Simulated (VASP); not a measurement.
OSZICAR of a VASP run on HgTe (relaxed from the CsCl type structure, space group Pm-3m):

File OSZICAR:
```
       N       E                     dE             d eps       ncg     rms          rms(c)
DAV:   1     0.104303195220E+03    0.10430E+03   -0.86460E+03  1480   0.123E+03
DAV:   2    -0.287273115551E+00   -0.10459E+03   -0.99127E+02  1651   0.274E+02
DAV:   3    -0.364937176312E+01   -0.33621E+01   -0.33315E+01  1721   0.507E+01
DAV:   4    -0.366820554946E+01   -0.18834E-01   -0.18831E-01  1616   0.392E+00
DAV:   5    -0.366844942547E+01   -0.24388E-03   -0.24387E-03  1736   0.451E-01    0.112E+01
DAV:   6    -0.355212005713E+01    0.11633E+00   -0.30814E-01  1611   0.845E+00    0.777E+00
DAV:   7    -0.354572783556E+01    0.63922E-02   -0.58389E-02  1626   0.228E+00    0.140E+00
DAV:   8    -0.354444051198E+01    0.12873E-02   -0.10026E-02  1526   0.148E+00    0.275E-01
DAV:   9    -0.354440850916E+01    0.32003E-04   -0.52526E-04  1661   0.263E-01    0.565E-02
DAV:  10    -0.354441313892E+01   -0.46298E-05   -0.14948E-05  1606   0.406E-02    0.279E-02
DAV:  11    -0.354441524295E+01   -0.21040E-05   -0.15516E-06  1217   0.151E-02    0.760E-03
DAV:  12    -0.354441512042E+01    0.12253E-06   -0.39382E-07   808   0.917E-03
   1 F= 0.21247551E+01 E0= 0.21248759E+01  d E =0.212476E+01
       N       E                     dE             d eps       ncg     rms          rms(c)
DAV:   1    -0.971690247408E+01   -0.61725E+01   -0.13838E+02  1606   0.151E+02    0.234E+01
DAV:   2    -0.264228354478E+01    0.70746E+01   -0.23916E+01  1546   0.738E+01    0.539E+00
DAV:   3    -0.226750857540E+01    0.37477E+00   -0.11098E+00  1471   0.101E+01    0.261E+00
DAV:   4    -0.216237612640E+01    0.10513E+00   -0.18127E-01  1536   0.252E+00    0.136E+00
DAV:   5    -0.215657392728E+01    0.58022E-02   -0.19648E-02  1596   0.119E+00    0.121E+00
DAV:   6    -0.215722675786E+01   -0.65283E-03   -0.25086E-03  1511   0.554E-01    0.404E-01
DAV:   7    -0.215731546642E+01   -0.88709E-04   -0.41506E-04  1586   0.213E-01    0.118E-01
DAV:   8    -0.215731689033E+01   -0.14239E-05   -0.11499E-05  1601   0.421E-02    0.597E-02
DAV:   9    -0.215732129146E+01   -0.44011E-05   -0.49094E-06  1501   0.281E-02    0.995E-03
DAV:  10    -0.215732138418E+01   -0.92729E-07   -0.12474E-06   778   0.158E-02
   2 F= 0.24213671E+01 E0= 0.24215441E+01  d E =0.296612E+00
       N       E                     dE             d eps       ncg     rms          rms(c)
DAV:   1    -0.590378605193E+01   -0.37465E+01   -0.58703E+01  1571   0.105E+02    0.169E+01
DAV:   2    -0.358021880091E+01    0.23236E+01   -0.58069E+00  1476   0.389E+01    0.830E+00
DAV:   3    -0.333798071761E+01    0.24224E+00   -0.48787E-01  1591   0.855E+00    0.709E+00
DAV:   4    -0.325652641525E+01    0.81454E-01   -0.93659E-02  1481   0.235E+00    0.179E+00
DAV:   5    -0.325217606224E+01    0.43504E-02   -0.85929E-03  1586   0.107E+00    0.123E+00
DAV:   6    -0.325221510692E+01   -0.39045E-04   -0.46801E-04  1546   0.220E-01    0.121E+00
DAV:   7    -0.325230489450E+01   -0.89788E-04   -0.95630E-05  1646   0.131E-01    0.127E+00
DAV:   8    -0.325333897646E+01   -0.10341E-02   -0.92652E-03  1556   0.126E+00    0.450E+00
DAV:   9    -0.325154831443E+01    0.17907E-02   -0.32906E-03  1506   0.649E-01    0.148E+00
DAV:  10    -0.325142769510E+01    0.12062E-03   -0.30369E-04  1536   0.157E-01    0.831E-01
DAV:  11    -0.325140442240E+01    0.23273E-04   -0.15400E-05  1676   0.416E-02    0.659E-01
DAV:  12    -0.325139148526E+01    0.12937E-04   -0.89770E-05  1516   0.102E-01    0.203E-01
DAV:  13    -0.325139142084E+01    0.64420E-07   -0.18285E-05  1636   0.493E-02    0.107E-02
DAV:  14    -0.325139151929E+01   -0.98443E-07   -0.19920E-07   743   0.428E-03
   3 F= 0.20117445E+01 E0= 0.20119471E+01  d E =-.113011E+00
       N       E                     dE             d eps       ncg     rms          rms(c)
DAV:   1    -0.323994487698E+01    0.11447E-01   -0.17397E-02  1571   0.176E+00    0.209E-01
DAV:   2    -0.323917980211E+01    0.76507E-03   -0.20019E-03  1501   0.749E-01    0.869E-02
DAV:   3    -0.323911391434E+01    0.65888E-04   -0.17219E-04  1556   0.148E-01    0.715E-02
DAV:   4    -0.323910290451E+01    0.11010E-04   -0.31616E-05  1491   0.489E-02    0.181E-02
DAV:   5    -0.323910248076E+01    0.42375E-06   -0.24082E-06  1385   0.180E-02
   4 F= 0.20115862E+01 E0= 0.20117969E+01  d E =-.113169E+00
```

Question: Which electronic solver shows in the log?

Answer: It is blocked Davidson (ALGO = Normal, or the opening steps of other solvers). The INCAR had ALGO = Normal.

Question: Can the final energy be trusted as converged?

Answer: Self-consistency was reached. It stopped with EDIFF = 1E-6, NELM = 100, NSW = 40 and EDIFFG = -0.02 after 4 ionic steps (PBEsol GGA, plane waves, VASP's PBE PAW potentials (set 64)). Energy and stress use the plane-wave basis of the starting cell.

The structure was generated: HgTe was put into the CsCl type type (Pm-3m), which need not be its known phase. This run relaxes it under an external pressure of 20 GPa. Symmetry was kept, so distortions that lower it aren't found.
